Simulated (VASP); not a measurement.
OSZICAR of a VASP run on KCl (rock salt):

**OSZICAR**
```
       N       E                     dE             d eps       ncg     rms          rms(c)
DAV:   1     0.115915160874E+03    0.11592E+03   -0.78737E+03   840   0.126E+03
DAV:   2    -0.871226423871E+00   -0.11679E+03   -0.10626E+03  1060   0.312E+02
DAV:   3    -0.630616178467E+01   -0.54349E+01   -0.53991E+01  1088   0.615E+01
DAV:   4    -0.648059189749E+01   -0.17443E+00   -0.17425E+00  1332   0.115E+01
DAV:   5    -0.648439532296E+01   -0.38034E-02   -0.38033E-02  1128   0.143E+00    0.116E+01
DAV:   6    -0.622160036220E+01    0.26279E+00   -0.48561E-01  1016   0.528E+00    0.833E+00
DAV:   7    -0.619954640416E+01    0.22054E-01   -0.18493E-01  1140   0.303E+00    0.287E+00
DAV:   8    -0.619694762424E+01    0.25988E-02   -0.29720E-02  1036   0.175E+00    0.294E-01
DAV:   9    -0.619690269359E+01    0.44931E-04   -0.99079E-04  1116   0.309E-01    0.962E-02
DAV:  10    -0.619692462039E+01   -0.21927E-04   -0.27169E-04  1100   0.178E-01    0.735E-02
DAV:  11    -0.619691035133E+01    0.14269E-04   -0.41442E-05  1076   0.673E-02    0.239E-02
DAV:  12    -0.619690852860E+01    0.18227E-05   -0.10623E-05  1224   0.340E-02    0.342E-03
DAV:  13    -0.619690863983E+01   -0.11124E-06   -0.10777E-06   720   0.104E-02
   1 F= 0.41248846E+01 E0= 0.41248846E+01  d E =0.412488E+01
       N       E                     dE             d eps       ncg     rms          rms(c)
DAV:   1    -0.939612964741E+01   -0.31992E+01   -0.16170E+02  1036   0.156E+02    0.308E+01
DAV:   2    -0.441952033061E+01    0.49766E+01   -0.94633E+00   936   0.374E+01    0.767E+00
DAV:   3    -0.327527840829E+01    0.11442E+01   -0.40148E+00  1424   0.200E+01    0.353E+00
DAV:   4    -0.329632787040E+01   -0.21049E-01   -0.14324E-01  1328   0.272E+00    0.238E+00
DAV:   5    -0.332950762001E+01   -0.33180E-01   -0.70984E-02  1364   0.112E+00    0.448E-01
DAV:   6    -0.333129962891E+01   -0.17920E-02   -0.17767E-03  1008   0.445E-01    0.796E-02
DAV:   7    -0.333125844710E+01    0.41182E-04   -0.78998E-04  1472   0.265E-01    0.364E-02
DAV:   8    -0.333125831148E+01    0.13563E-06   -0.10844E-05  1016   0.339E-02    0.268E-02
DAV:   9    -0.333125735511E+01    0.95637E-06   -0.66998E-07   740   0.960E-03
   2 F= 0.46187939E+01 E0= 0.46187939E+01  d E =0.493909E+00
       N       E                     dE             d eps       ncg     rms          rms(c)
DAV:   1    -0.778558208648E+01   -0.44543E+01   -0.63736E+01   980   0.981E+01    0.108E+01
DAV:   2    -0.611671542179E+01    0.16689E+01   -0.58937E+00  1276   0.229E+01    0.855E+00
DAV:   3    -0.554884252951E+01    0.56787E+00   -0.10979E+00  1504   0.104E+01    0.740E+00
DAV:   4    -0.551686656566E+01    0.31976E-01   -0.13433E-01  1444   0.264E+00    0.336E+00
DAV:   5    -0.551637632341E+01    0.49024E-03   -0.93799E-02  1368   0.215E+00    0.324E-01
DAV:   6    -0.551663694649E+01   -0.26062E-03   -0.13988E-03  1008   0.354E-01    0.103E-01
DAV:   7    -0.551673916949E+01   -0.10222E-03   -0.95959E-05  1252   0.112E-01    0.633E-02
DAV:   8    -0.551673689055E+01    0.22789E-05   -0.73582E-06  1112   0.334E-02    0.231E-02
DAV:   9    -0.551673731504E+01   -0.42449E-06   -0.22706E-06   992   0.170E-02
   3 F= 0.39674136E+01 E0= 0.39674136E+01  d E =-.157471E+00
       N       E                     dE             d eps       ncg     rms          rms(c)
DAV:   1    -0.547811502719E+01    0.38622E-01   -0.41068E-02  1040   0.247E+00    0.271E-01
DAV:   2    -0.547689952532E+01    0.12155E-02   -0.32343E-03  1016   0.615E-01    0.150E-01
DAV:   3    -0.547654816261E+01    0.35136E-03   -0.12743E-03  1492   0.367E-01    0.107E-01
DAV:   4    -0.547655828471E+01   -0.10122E-04   -0.31752E-05  1212   0.558E-02    0.518E-02
DAV:   5    -0.547656368409E+01   -0.53994E-05   -0.24650E-05  1340   0.224E-02    0.600E-03
DAV:   6    -0.547656372818E+01   -0.44085E-07   -0.26509E-07   680   0.546E-03
   4 F= 0.39669130E+01 E0= 0.39669130E+01  d E =-.157972E+00
```

**Question.** Which electronic solver shows in the log?

**Answer.** It is blocked Davidson (ALGO = Normal, or the opening steps of other solvers). The INCAR had ALGO = Normal.

**Question.** Can the final energy be trusted as converged?

**Answer.** Self-consistency was reached. It stopped with EDIFF = 1E-6, NELM = 100, NSW = 40 and EDIFFG = -0.02 after 4 ionic steps (LDA (Ceperley-Alder, Perdew-Zunger), plane waves, VASP's LDA PAW potentials (set 64)). Energy and stress use the plane-wave basis of the starting cell.

The compound is KCl in the rock salt structure. This run relaxes it under an external pressure of 45 GPa, where the stable structure is of the CsCl type, so the rock salt cell is hypothetical there. The F values in the log include the pressure–volume term (they are enthalpies), while the E values don't. Symmetry was kept, so distortions that lower it aren't found.
